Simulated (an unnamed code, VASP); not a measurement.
# Cd4Ag2Au10N: VASP beside the unnamed code, part 2 of 2

Wanted: the spread between two codes on one cell, functional and k mesh. The structure shown is the end of the VASP relaxation below.

VASP 6.6.1 and the unnamed code.

So far: Starting point; VASP: relaxation, PBE.

**3. The unnamed code: single point, PBE**

Level of this step: the unnamed code beside VASP: Kohn-Sham DFT, plane waves, PBE (unnamed code).

The unnamed code runs on its default PAW (the set named soft_2) files.

The same cell, functional, mesh and smearing now go to the unnamed code, which takes its cutoff from its data sets.

The input, input.yaml:

```yaml
crystal:
  lattice:
    - [4.14398182, 4.11385469, 0.0]
    - [-4.14398182, 4.11385469, 0.0]
    - [0.0, 0.0, 8.67239695]
  atoms:
    - { symbol: Au, position: [0.25419485, 0.2531773, 0.50016927] }
    - { symbol: Au, position: [0.74379059, 0.74722009, 0.5005073] }
    - { symbol: Au, position: [0.2665787, 0.26719074, 0.00122563] }
    - { symbol: Au, position: [0.73460583, 0.73381108, 0.00061573] }
    - { symbol: Au, position: [0.26560626, 0.7354132, 0.9993053] }
    - { symbol: Au, position: [0.73498209, 0.26487886, 0.99942984] }
    - { symbol: Au, position: [0.50001035, 0.99972949, 0.25445078] }
    - { symbol: Au, position: [0.00298083, 0.498775, 0.25555159] }
    - { symbol: Au, position: [0.49442597, 0.00022322, 0.74530269] }
    - { symbol: Au, position: [0.99906762, 0.49970022, 0.74561256] }
    - { symbol: Cd, position: [2.098e-05, 0.99816435, 0.26916176] }
    - { symbol: Cd, position: [0.50280803, 0.50006184, 0.25808808] }
    - { symbol: Cd, position: [0.99449877, 0.99976472, 0.7313835] }
    - { symbol: Cd, position: [0.49936098, 0.49949818, 0.74224174] }
    - { symbol: Ag, position: [0.25124358, 0.74659149, 0.50047936] }
    - { symbol: Ag, position: [0.74804211, 0.25359133, 0.49957785] }
    - { symbol: "N", position: [0.00065636, 0.00066228, 0.00025691] }
hamiltonian:
  xc: pbe
  pseudopotentials: { kind: paw }
kpoints:
  mp_grid: { grid: [3, 3, 2] }
scf:
  occupations: { method: methfessel_paxton, width: 0.15 }
  n_extra_bands: 8
output:
  forces: true
  eigenvalues: true
```

Started as:

```console
> dft run input.yaml --threads 4 --pin off --max-ram 18432MiB --backend cpu --events-out ev --progress --plain --runs-dir out
```

Numbers of over 12 decimals in the logs are rounded to 6 here.

What it wrote:

```text
scf.n_extra_bands = 8 over 157 filled bands (N_el = 313.0): the run solves 165 bands
Engine: dft, aarch64-unknown-linux-gnu
Pseudopotentials: kind: paw
Pseudopotential: Au, paw, valence charge 19, recommended cutoff 420 eV (normal), Au.paw
Pseudopotential: Cd, paw, valence charge 20, recommended cutoff 420 eV (normal), Cd.paw
Pseudopotential: Ag, paw, valence charge 19, recommended cutoff 420 eV (normal), Ag.paw
Pseudopotential: N, paw, valence charge 5, recommended cutoff 420 eV (normal), N.paw
Functional definition: PBE
  parameter kappa = 0.804
  parameter beta = 0.066725
  exchange = pbe_x(kappa = kappa, mu = beta*pi^2/3)
  correlation = pbe_c(beta = beta)
Crystal: 17 atoms, lattice volume = 295.690 Å³
Basis set: ecut = 420 eV, 5781 PW (Γ), exchange–correlation on 80×80×120 points (8 copies of the dense FFT grid, shifted against one another)
Bands: 165, of which v1, the nominal top of the filled ones, is band 157 counted from 1 (156 counted from 0)
Symmetry: 1 space group operations
Space group: P1 (ITA 1), of the structure as read, at distance tolerance 6.7e-5 Å
k-points: 10 of 18 (time reversal used)
Non-local potential: Au, projectors of the file, l = 0: 3, l = 1: 2, l = 2: 2, l = 3: 1
Non-local potential: Cd, projectors of the file, l = 0: 3, l = 1: 2, l = 2: 2, l = 3: 1
Non-local potential: Ag, projectors of the file, l = 0: 3, l = 1: 2, l = 2: 2, l = 3: 1
Non-local potential: N, projectors of the file, l = 0: 2, l = 1: 2, l = 2: 1
PAW form: soft (Blöchl's): semilocal exchange-correlation on the pseudo side does not see the compensation charge
PAW one-centre angular grid: Au, 590 points (default); XC on 64 Gauss nodes
PAW one-centre angular grid: Cd, 590 points (default); XC on 64 Gauss nodes
PAW one-centre angular grid: Ag, 590 points (default); XC on 64 Gauss nodes
PAW one-centre angular grid: N, 110 points (default); XC on 64 Gauss nodes
Initial density: superposition of atomic densities (neutral atoms: chi_scale 0, normalization atom), corrected by the library's trained network
Initial wavefunctions: pseudopotential atomic-orbital guess
Functional: x = pbe(κ = 0.804, μ = 0.219515), c = pbe(β = 0.066725)
SCF iter   1: F=—  HF=-180074.281008 eV  |F-HF|=—  |Δ(HF+E_count)|=         —  Δρ=4.74e-3  dr2=1.94e-1  ethr=1.77e-3  ⟨swp⟩=4.2  Hψ=5121  notcnv=0
preconditioner: auto → Kerker (q_TF=auto, 2.754 Å⁻¹)  [metal: Δε(μ)=0.084 eV  Ē_g=7.109 eV  σ=0.150 eV  W_gap=0.41  n_scr=106 (ndim 8)  ℏωp=29.4 eV  f_vac=0.000  D(μ)=9.00/eV (n_scr^D=58)]
SCF iter   2: F=—  HF=-180074.275965 eV  |F-HF|=—  |Δ(HF+E_count)|=   5.04e-3  S|Δr|=    0.00e0  Δρ=2.51e-3  dr2=9.18e-2  ethr=6.19e-5  ⟨swp⟩=1.2  Hψ=2102  notcnv=0
SCF iter   3: F=—  HF=-180074.265330 eV  |F-HF|=—  |Δ(HF+E_count)|=   1.06e-2  S|Δr|=    0.00e0  Δρ=6.92e-4  dr2=1.34e-2  ethr=2.93e-5  ⟨swp⟩=2.0  Hψ=1787  notcnv=0
SCF iter   4: F=—  HF=-180074.263579 eV  |F-HF|=—  |Δ(HF+E_count)|=   1.75e-3  S|Δr|=    0.00e0  Δρ=3.59e-4  dr2=1.01e-3  ethr=4.29e-6  ⟨swp⟩=2.0  Hψ=2285  notcnv=0
SCF iter   5: F=—  HF=-180074.263464 eV  |F-HF|=—  |Δ(HF+E_count)|=   1.15e-4  S|Δr|=    0.00e0  Δρ=1.36e-4  dr2=1.45e-4  ethr=3.24e-7  ⟨swp⟩=2.0  Hψ=2623  notcnv=0
SCF iter   6: F=—  HF=-180074.263390 eV  |F-HF|=—  |Δ(HF+E_count)|=   7.35e-5  S|Δr|=    0.00e0  Δρ=4.33e-5  dr2=1.54e-5  ethr=4.64e-8  ⟨swp⟩=2.0  Hψ=2611  notcnv=0
SCF iter   7: F=—  HF=-180074.262870 eV  |F-HF|=—  |Δ(HF+E_count)|=   5.20e-4  S|Δr|=    0.00e0  Δρ=1.45e-5  dr2=1.25e-6  ethr=4.91e-9  ⟨swp⟩=2.0  Hψ=2569  notcnv=0
SCF iter   8: F=—  HF=-180074.262870 eV  |F-HF|=—  |Δ(HF+E_count)|=   2.17e-7  S|Δr|=    0.00e0  Δρ=4.32e-6  dr2=1.02e-7  ethr=4.01e-10  ⟨swp⟩=2.1  Hψ=2549  notcnv=0
SCF iter   9: F=-180074.262870 eV  HF=-180074.262870 eV  |F-HF|=8.41e-9  |Δ(HF+E_count)|=   1.32e-8  S|Δr|=    0.00e0  Δρ=1.62e-6  dr2=1.16e-8  ethr=3.19e-11  ⟨swp⟩=6.6  Hψ=5601  notcnv=0
SCF 1 converged in 9 iterations: F = -180074.262870 eV  dr2 = 1.16e-8
  greatest PAW one-centre occupation: 1.000 electrons in one spin orbital (limit 2), on the Ag atom at site 15 (counted from 0), in its partial waves of l = 0
SCF converged after 9 iterations
Stability not checked: this state was not tested for a lower state beside it, because cold or Methfessel-Paxton smearing, or corrected tetrahedra, fill the levels in a way that the test cannot read (fill_not_monotonic; see scf.lower_state_search)
Free energy (F): -180074.262870 eV
Harris-Foulkes:  -180074.262870 eV  (|F-HF|=8.41e-9)
Internal energy: -180074.249713 eV  (E = F + TS)
E sigma→0 (E₀):  -180074.259581 eV
Entropy (-TS):   -0.013158 eV (-0.774 meV/atom)
Fermi energy:    18.513344 eV
Step filling:    the computed levels leave a gap of 0.0165 eV = 0.1 smearing widths at the electron count; against every level under it full and every level over it empty, smearing changes F+E_penalty+E_count by -8.296 meV and its σ→0 estimate by -5.006 meV
--- Per-component energies (eV) ---
  E_band       = -4149.757887
  E_kinetic    = 9253.366786
  E_local      = -33390.075655  (includes V_loc(G=0)·N_el)
  E_nonlocal   = 1078.129798
  E_hartree    = 14856.002032
  E_xc         = -3420.245559
  E_vxc        = -4189.799252  (∫ρ·V_xc dr)
  E_paw        = -121327.938903  (= ΣΔE_a)
  E_vpaw       = -6613.401725  (= ΣTr[D̂ρ^β])
  E_aug_tail   = 0.014877  (compensation charges beyond the density's cutoff)
  E_ewald      = -47123.503087
  E_smearing   = -0.013158  (= −TS)
  E_closure    = 0.000000  (closes the sum)
  Σ components = -180074.262870   (vs F -180074.262870, Δ=0.00e0)
--- Forces (eV/Å), atoms counted from 1 ---
  atom   1  Au     0.00083186     0.00343875     0.00135425
  atom   2  Au     0.02471855    -0.01314177    -0.01352768
  atom   3  Au     0.00480777    -0.03960503    -0.00259884
  atom   4  Au    -0.00029212     0.00845840    -0.00111954
  atom   5  Au    -0.02501654     0.00225954     0.00654474
  atom   6  Au     0.02180611     0.00451738     0.00633474
  atom   7  Au    -0.00449730     0.00367369    -0.01020461
  atom   8  Au    -0.02428211    -0.01053815    -0.04070516
  atom   9  Au     0.03336471     0.02956198     0.02455292
  atom  10  Au     0.00521731     0.01158335     0.01594507
  atom  11  Cd    -0.01351347     0.00354285    -0.06254966
  atom  12  Cd    -0.02529659    -0.02058653    -0.00510567
  atom  13  Cd     0.01985198     0.02819417     0.05647008
  atom  14  Cd    -0.00322560     0.01429017     0.00577844
  atom  15  Ag    -0.02448866    -0.00508419     0.00312639
  atom  16  Ag     0.00961820    -0.01683416     0.01207838
  atom  17  N      0.00039708    -0.00372757     0.00362748
  max |Σ_I F_I| component: 2.87e-6 eV/Å
--- Band table (eV; the first three rows and the last of 10) ---
  k-point 0: bands = [... 153 lower, 16.9493, 16.9705, 17.5439, 18.0378, 18.3770, 19.2311, 19.3808, 19.6513, ... 4 higher]
  k-point 1: bands = [... 153 lower, 16.9579, 17.0955, 17.6103, 18.0101, 18.5833, 18.6003, 19.9953, 20.4657, ... 4 higher]
  k-point 2: bands = [... 153 lower, 17.2853, 17.4374, 18.1092, 18.5433, 18.8027, 19.1639, 19.7695, 20.0360, ... 4 higher]
  k-point 9: bands = [... 153 lower, 17.0566, 18.1685, 18.3552, 18.6260, 18.6709, 19.5434, 20.1350, 20.1497, ... 4 higher]
```

Wall time 16 s (4 threads of Arm Neoverse V1, shared host); peak memory 1.4 GiB; 61 s of CPU time.

**4. Comparison**

Known differences besides the potentials themselves: the data sets hold 313 valence electrons in the unnamed code (default PAW (the set named soft_2) files) and 185 in VASP; the cutoff is 420 eV in the unnamed code and 400 eV in VASP (PREC = Normal, projectors in real space); VASP leaves aspherical gradient terms in its spheres out (LASPH is not set), the unnamed code keeps them. Total energies have different zeros and are not compared.

At this near-relaxed geometry the largest component of a force difference is 41 meV/Å. VASP's last cycles still show a density residual of 2e-03, so its state may not be settled.

**5. What came out**

| Item | Value |
| --- | --- |
| r.m.s. force difference (single point, PBE) | 9.9 meV/Å |

What this shows: The r.m.s. force difference is 9.9 meV/Å (single point, PBE), within the 12 meV/Å picked in this series as the mark of a large difference. Such differences can come from data sets, numerical settings and the points named under the comparisons, not from the functional's error against experiment.

[Lines on the potential files, build, host, timing and source positions are cut from VASP's logs without a mark.]

[Logs are printed without paths, hosts, clocks, repeated set-up lines and the standing remarks that a program may print on its own settings, such as how far it seeks lower states.]

[Hosts, paths, dates, database ids (printed as entryN), source tags and the programs' standing remarks are cut or masked in the printed files.]
